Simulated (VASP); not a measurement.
# MgO in VASP: how settings move the PBE single point

Aim: see what changed inputs do to the PBE single point of MgO built on the wurtzite prototype, under -2.0 % strain along z alone. This is a trial cell built on a prototype, not taken from a measured structure, and it needn't be the compound's ground state.

Code: VASP 6.6.1. PAW datasets, plane waves. Computed, not measured; no magnetism was allowed (in the reference), and the structure may never have been made.

## 1. The system as given

The cell comes from an earlier relaxation with r2SCAN in another program, then strained, with the atoms relaxed again. Some of the altered inputs switch spin polarisation on.

The symmetry is P6_3mc (No. 186, hexagonal); conventional cell a = 3.288 Å, c = 4.934 Å, 11.55 Å³ an atom. Mg has 4 O at 1.96–1.98 Å; O has 4 Mg at 1.96–1.98 Å.

The structure in full:

```cif
data_structure
_symmetry_space_group_name_H-M 'P 1'
_symmetry_Int_Tables_number 1
_cell_length_a 3.2882
_cell_length_b 3.2882
_cell_length_c 4.9337
_cell_angle_alpha 90.000
_cell_angle_beta 90.000
_cell_angle_gamma 120.000
_cell_volume 46.20
loop_
_atom_site_label
_atom_site_type_symbol
_atom_site_fract_x
_atom_site_fract_y
_atom_site_fract_z
_atom_site_occupancy
Mg1 Mg 0.33333 0.66667 0.98678 1
Mg2 Mg 0.66667 0.33333 0.48678 1
O1 O 0.33333 0.66667 0.38822 1
O2 O 0.66667 0.33333 0.88822 1
```

## 2. The reference run

File INCAR:

```
ENCUT = 520.000000
SIGMA = 0.020000
EDIFF = 1.00e-07
GGA = PE
PREC = Accurate
IBRION = -1
ISIF = 2
ISMEAR = -1
NBANDS = 16
NELM = 120
NSW = 0
LASPH = .TRUE.
LCHARG = .FALSE.
LWAVE = .FALSE.
LREAL = .FALSE.
```

File KPOINTS:

```
KPOINTS created by Atomic Simulation Environment
0
Gamma
12 12 6
0 0 0
```

File POSCAR:

```
Mg O
 1.0000000000000000
     3.2882172281021651   -0.0000000000288675    0.0000000000000000
    -1.6441086140260825    2.8476796527125590    0.0000000000000000
     0.0000000000000000    0.0000000000000000    4.9336789492999999
 Mg  O
   2   2
Cartesian
  0.0000000000166667  1.8984531017987498 -0.0652341425312186
  1.6441086140594159  0.9492265508849412  2.4016053321187814
  0.0000000000166667  1.8984531017987498  1.9153637485187187
  1.6441086140594159  0.9492265508849412  4.3822032231687187
```

A file KPOINTS_OPT adds named points for the levels; it doesn't enter the self-consistent loop.

Potentials: the recommended PBE PAW datasets, 16 valence electrons.

Launch:

```
> mpirun -np 1 vasp_std
```

The closing lines of the self-consistent loop in OSZICAR:

```text
DAV:  11    -0.234913698074E+02   -0.20082E-04   -0.13944E-05  2904   0.278E-02    0.197E-02
DAV:  12    -0.234913705818E+02   -0.77433E-06   -0.81548E-06  2456   0.249E-02    0.321E-03
DAV:  13    -0.234913705378E+02    0.43946E-07   -0.62767E-07  2616   0.645E-03
   1 F= -.23491371E+02 E0= -.23491371E+02  d E =-.190682E-11
```

It took 34 s on 1 MPI rank of Intel Xeon Platinum 8488C, shared host; peak memory 0.22 GiB.

It gives: energy (σ→0) -23.4914 eV, pressure 5.81 GPa, gap on the mesh 3.57 eV.

## 3. Altered input 1

File INCAR:

```
ENCUT = 520.000000
EDIFF = 1.00e-07
GGA = PE
IBRION = -1
ISIF = 2
NBANDS = 16
NELM = 120
NSW = 0
LASPH = .TRUE.
LCHARG = .FALSE.
LWAVE = .FALSE.
LREAL = .FALSE.
ISPIN = 2
MAGMOM = 3 3 -3 -3
PREC = High
ISMEAR = 0
SIGMA = 0.1
```

KPOINTS is that of step 2.

POSCAR is that of step 2.

Launch:

```
> mpirun -np 1 vasp_std
```

Standard output, without the iteration lines:

```text
POSCAR found type information on POSCAR MgO
 POSCAR found :  2 types and       4 ions
 LDA part: xc-table for (Slater+PW92), standard interpolation
 POSCAR, INCAR and KPOINTS ok, starting setup
 FFT: planning ... GRIDC
 FFT: planning ... GRID_SOFT
 FFT: planning ... GRID
 WAVECAR not read
 entering main loop
```

OSZICAR:

```text
N       E                     dE             d eps       ncg     rms          rms(c)
DAV:   1     0.713294162625E+02    0.71329E+02   -0.76705E+03  4864   0.889E+02
DAV:   2    -0.155701407651E+02   -0.86900E+02   -0.80295E+02  6616   0.200E+02
DAV:   3    -0.195194790164E+02   -0.39493E+01   -0.39393E+01  5536   0.441E+01
DAV:   4    -0.195383384213E+02   -0.18859E-01   -0.18859E-01  5984   0.354E+00
DAV:   5    -0.195384469637E+02   -0.10854E-03   -0.10854E-03  5648   0.254E-01    0.225E+01
DAV:   6    -0.233848228698E+02   -0.38464E+01   -0.14514E+01  4872   0.255E+01    0.384E+00
DAV:   7    -0.234872131368E+02   -0.10239E+00   -0.71110E-01  5048   0.528E+00    0.233E+00
DAV:   8    -0.234630903216E+02    0.24123E-01   -0.71604E-02  4968   0.250E+00    0.116E+00
DAV:   9    -0.234896683733E+02   -0.26578E-01   -0.17130E-02  5176   0.120E+00    0.265E-01
DAV:  10    -0.234907468767E+02   -0.10785E-02   -0.23265E-03  5096   0.317E-01    0.122E-01
DAV:  11    -0.234912447179E+02   -0.49784E-03   -0.53197E-04  5216   0.154E-01    0.511E-02
DAV:  12    -0.234913952881E+02   -0.15057E-03   -0.12418E-04  5016   0.955E-02    0.178E-02
DAV:  13    -0.234914181513E+02   -0.22863E-04   -0.15582E-05  5064   0.338E-02    0.450E-03
DAV:  14    -0.234914191467E+02   -0.99539E-06   -0.18463E-06  5752   0.100E-02    0.283E-03
DAV:  15    -0.234914195460E+02   -0.39927E-06   -0.66860E-07  4928   0.598E-03    0.163E-03
DAV:  16    -0.234914195125E+02    0.33519E-07   -0.10232E-07  3640   0.265E-03
   1 F= -.23491420E+02 E0= -.23491420E+02  d E =-.173242E-11  mag=     0.0000
```

Parts of OUTCAR:

```text
k-points           NKPTS =     76   k-points in BZ     NKDIM =     76   number of bands    NBANDS=     16

   NELECT =      16.0000    total number of electrons

   dimension x,y,z NGX =    24 NGY =   24 NGZ =   40
   dimension x,y,z NGXF=    36 NGYF=   36 NGZF=   54

  energy-cutoff  :      520.00
  volume of cell :       46.20
      direct lattice vectors                 reciprocal lattice vectors
     3.288217228 -0.000000000  0.000000000     0.304116161  0.175581547  0.000000000
    -1.644108614  2.847679653  0.000000000     0.000000000  0.351163095  0.000000000
     0.000000000  0.000000000  4.933678949     0.000000000  0.000000000  0.202688503

 k-points in reciprocal lattice and weights: KPOINTS created by Atomic Simulation Env
   0.00000000  0.00000000  0.00000000       0.001
   0.08333333  0.00000000  0.00000000       0.007
   0.16666667  0.00000000  0.00000000       0.007
   0.25000000 -0.00000000  0.00000000       0.007
   0.33333333  0.00000000  0.00000000       0.007
   0.41666667 -0.00000000  0.00000000       0.007
   0.50000000 -0.00000000  0.00000000       0.003
   0.08333333  0.08333333  0.00000000       0.007
[... 68 more k-points ...]

 E-fermi :   1.7185

 k-point     1 :       0.0000    0.0000    0.0000
  band No.  band energies     occupation
      1     -15.0663      1.00000
      2     -14.2110      1.00000
      3      -2.0652      1.00000
      4       0.4673      1.00000
      5       0.4673      1.00000
      6       0.8196      1.00000
      7       0.8196      1.00000
      8       1.2948      1.00000
      9       4.8635      0.00000
     10       9.9632      0.00000
     11      11.8260      0.00000
     12      15.4909      0.00000
     13      15.4909      0.00000
     14      17.4651      0.00000
     15      17.9308      0.00000
     16      17.9308      0.00000

 k-point     2 :       0.0833    0.0000    0.0000
  band No.  band energies     occupation
      1     -15.0300      1.00000
      2     -14.1992      1.00000
      3      -1.9969      1.00000
      4       0.2999      1.00000
      5       0.4182      1.00000
      6       0.5894      1.00000
      7       0.8265      1.00000
      8       1.2695      1.00000
      9       5.2026      0.00000
     10      10.1625      0.00000
     11      11.7577      0.00000
     12      14.5780      0.00000
     13      15.6132      0.00000
     14      17.3717      0.00000
     15      17.9353      0.00000
     16      18.0672      0.00000

 k-point     3 :       0.1667    0.0000    0.0000
  band No.  band energies     occupation
      1     -14.9274      1.00000
      2     -14.1690      1.00000
      3      -1.7987      1.00000
      4      -0.2077      1.00000
      5       0.1707      1.00000
      6       0.3015      1.00000
      7       0.8295      1.00000
      8       1.1883      1.00000
      9       6.0047      0.00000
     10      10.6085      0.00000
     11      11.6019      0.00000
     12      13.3212      0.00000
     13      15.9228      0.00000
     14      16.0815      0.00000
     15      17.0442      0.00000
     16      17.2639      0.00000

[... the tables of k-points 4 to 76 left out ...]

  Total        1.6788890      1.6788890      1.6640490      0.0000000      0.0000000      0.0000000
  in kB       58.2250735     58.2250735     57.7104106      0.0000000      0.0000000      0.0000000
  external PRESSURE =      58.0535192 kB  Pullay stress =       0.0000000 kB

 POSITION                                       TOTAL-FORCE (eV/Angst)
 -----------------------------------------------------------------------------------
      0.00000      1.89845      4.86844         0.000000     -0.000000     -0.018811
      1.64411      0.94923      2.40161        -0.000000      0.000000     -0.018811
      0.00000      1.89845      1.91536        -0.000000      0.000000      0.018811
      1.64411      0.94923      4.38220        -0.000000     -0.000000      0.018811
 -----------------------------------------------------------------------------------
    total drift:                                0.000001      0.000002     -0.002640

  FREE ENERGIE OF THE ION-ELECTRON SYSTEM (eV)
  ---------------------------------------------------
  free  energy   TOTEN  =       -23.4914195125 eV

  energy  without entropy=      -23.4914195125  energy(sigma->0) =      -23.49141951
```

It took 62 s on 1 MPI rank of Intel Xeon Platinum 8488C, shared host; peak memory 0.2 GiB.

Changed: ISPIN = 2, MAGMOM = 3 3 -3 -3, PREC = High, ISMEAR = 0, SIGMA = 0.1. VASP runs to the end. Against the reference the energy moves by less than 0.1 meV/atom. The run starts with moments and ends with 0.00 μB a cell; with opposed starts a zero total doesn't show whether local moments remain.

## 4. Altered input 2

INCAR, as its differences from that of step 2:

```diff
@@ -9,3 +9,2 @@
 NBANDS = 16
-NELM = 120
 NSW = 0
@@ -15 +14,4 @@
 LREAL = .FALSE.
+NELECT = 15.98
+BMIX = 3.0
+NELM = 78
```

File KPOINTS:

```
KPOINTS created by Atomic Simulation Environment
0
Gamma
4 4 2
0 0 0
```

POSCAR is that of step 2.

Launch:

```
> mpirun -np 1 vasp_std
```

Printed to the terminal (iteration lines stand in OSZICAR):

```text
POSCAR found type information on POSCAR MgO
 POSCAR found :  2 types and       4 ions
 LDA part: xc-table for (Slater+PW92), standard interpolation
 POSCAR, INCAR and KPOINTS ok, starting setup
 FFT: planning ... GRIDC
 FFT: planning ... GRID_SOFT
 FFT: planning ... GRID
 WAVECAR not read
 entering main loop
 the old and the new charge density differ
    0.116E+01
```

OSZICAR:

```text
N       E                     dE             d eps       ncg     rms          rms(c)
DAV:   1     0.682856281539E+02    0.68286E+02   -0.74341E+03   256   0.842E+02
DAV:   2    -0.231555125351E+02   -0.91441E+02   -0.84547E+02   360   0.203E+02
DAV:   3    -0.277124612559E+02   -0.45569E+01   -0.45457E+01   272   0.474E+01
DAV:   4    -0.277317090264E+02   -0.19248E-01   -0.19248E-01   320   0.362E+00
DAV:   5    -0.277318042059E+02   -0.95180E-04   -0.95180E-04   296   0.240E-01    0.116E+01
DAV:   6    -0.243940214733E+02    0.33378E+01   -0.37772E+00   256   0.151E+01    0.515E+00
DAV:   7    -0.235820719733E+02    0.81195E+00   -0.14711E+00   264   0.908E+00    0.293E+00
DAV:   8    -0.234873061773E+02    0.94766E-01   -0.10963E-01   256   0.369E+00    0.772E-01
DAV:   9    -0.235145363117E+02   -0.27230E-01   -0.12296E-01   320   0.235E+00    0.704E-01
DAV:  10    -0.235104688714E+02    0.40674E-02   -0.22615E-02   256   0.117E+00    0.180E-01
DAV:  11    -0.235122283843E+02   -0.17595E-02   -0.38355E-03   264   0.546E-01    0.202E-01
DAV:  12    -0.235122478816E+02   -0.19497E-04   -0.22671E-03   256   0.426E-01    0.959E-02
DAV:  13    -0.235122096194E+02    0.38262E-04   -0.31182E-04   264   0.156E-01    0.292E-02
DAV:  14    -0.235121886836E+02    0.20936E-04   -0.83233E-05   256   0.639E-02    0.118E-02
DAV:  15    -0.235121939332E+02   -0.52496E-05   -0.12461E-05   256   0.283E-02    0.412E-03
DAV:  16    -0.235121943548E+02   -0.42159E-06   -0.26630E-06   272   0.124E-02    0.236E-03
DAV:  17    -0.235121943977E+02   -0.42947E-07   -0.73643E-07   256   0.664E-03
   1 F= -.23512194E+02 E0= -.23511803E+02  d E =-.783760E-03
```

From OUTCAR:

```text
k-points           NKPTS =      8   k-points in BZ     NKDIM =      8   number of bands    NBANDS=     16

   NELECT =      15.9800    total number of electrons

   dimension x,y,z NGX =    24 NGY =   24 NGZ =   40
   dimension x,y,z NGXF=    48 NGYF=   48 NGZF=   80

  energy-cutoff  :      520.00
  volume of cell :       46.20
      direct lattice vectors                 reciprocal lattice vectors
     3.288217228 -0.000000000  0.000000000     0.304116161  0.175581547  0.000000000
    -1.644108614  2.847679653  0.000000000     0.000000000  0.351163095  0.000000000
     0.000000000  0.000000000  4.933678949     0.000000000  0.000000000  0.202688503

 k-points in reciprocal lattice and weights: KPOINTS created by Atomic Simulation Env
   0.00000000  0.00000000  0.00000000       0.031
   0.25000000 -0.00000000  0.00000000       0.188
   0.50000000 -0.00000000  0.00000000       0.094
   0.25000000  0.25000000  0.00000000       0.188
   0.00000000  0.00000000  0.50000000       0.031
   0.25000000 -0.00000000  0.50000000       0.188
   0.50000000 -0.00000000  0.50000000       0.094
   0.25000000  0.25000000  0.50000000       0.188

 E-fermi :   1.2929

 k-point     1 :       0.0000    0.0000    0.0000
  band No.  band energies     occupation
      1     -15.0758      2.00000
      2     -14.2223      2.00000
      3      -2.0723      2.00000
      4       0.4600      2.00000
      5       0.4600      2.00000
      6       0.8119      2.00000
      7       0.8119      2.00000
      8       1.2778      1.36002
      9       4.8732      0.00000
     10       9.9733      0.00000
     11      11.8289      0.00000
     12      15.5029      0.00000
     13      15.5029      0.00000
     14      17.4783      0.00000
     15      17.9406      0.00000
     16      17.9406      0.00000

 k-point     2 :       0.2500   -0.0000    0.0000
  band No.  band energies     occupation
      1     -14.7870      2.00000
      2     -14.1458      2.00000
      3      -1.5019      2.00000
      4      -0.8450      2.00000
      5      -0.2481      2.00000
      6       0.1581      2.00000
      7       0.8071      2.00000
      8       1.0273      2.00000
      9       6.9750      0.00000
     10      10.7207      0.00000
     11      11.4807      0.00000
     12      12.6497      0.00000
     13      14.8042      0.00000
     14      16.1011      0.00000
     15      16.3717      0.00000
     16      16.8176      0.00000

 k-point     3 :       0.5000   -0.0000    0.0000
  band No.  band energies     occupation
      1     -14.4044      2.00000
      2     -14.1434      2.00000
      3      -1.8939      2.00000
      4      -0.9518      2.00000
      5      -0.5277      2.00000
      6      -0.0758      2.00000
      7       0.4228      2.00000
      8       0.7494      2.00000
      9       9.1326      0.00000
     10       9.4937      0.00000
     11      10.6694      0.00000
     12      12.2055      0.00000
     13      14.3499      0.00000
     14      15.3402      0.00000
     15      15.6438      0.00000
     16      17.4476      0.00000

[... the tables of k-points 4 to 8 left out ...]

  Total        1.5829546      1.5829546      1.4953517      0.0000000      0.0000000      0.0000000
  in kB       54.8979992     54.8979992     51.8598678      0.0000000      0.0000000      0.0000000
  external PRESSURE =      53.8852887 kB  Pullay stress =       0.0000000 kB

 POSITION                                       TOTAL-FORCE (eV/Angst)
 -----------------------------------------------------------------------------------
      0.00000      1.89845      4.86844         0.000000      0.000000     -0.032966
      1.64411      0.94923      2.40161        -0.000000     -0.000000     -0.032966
      0.00000      1.89845      1.91536        -0.000000      0.000000      0.032966
      1.64411      0.94923      4.38220        -0.000000      0.000000      0.032966
 -----------------------------------------------------------------------------------
    total drift:                               -0.000000     -0.000000      0.000778

  FREE ENERGIE OF THE ION-ELECTRON SYSTEM (eV)
  ---------------------------------------------------
  free  energy   TOTEN  =       -23.5121943977 eV

  energy  without entropy=      -23.5114106378  energy(sigma->0) =      -23.51180252
```

It took 7.2 s on 1 MPI rank of Intel Xeon Platinum 8488C, shared host; peak memory 0.15 GiB.

Changed: NELECT = 15.98, BMIX = 3, NELM = 78, mesh 4×4×2. VASP runs to the end. Its total energy is on another scale than the reference's; the pressure goes from 5.8 to 5.4 GPa. The pressure of a charged cell depends on the background and is no physical response. The cell is charged, with a uniform background to balance it.

[end of part 1 of 2]
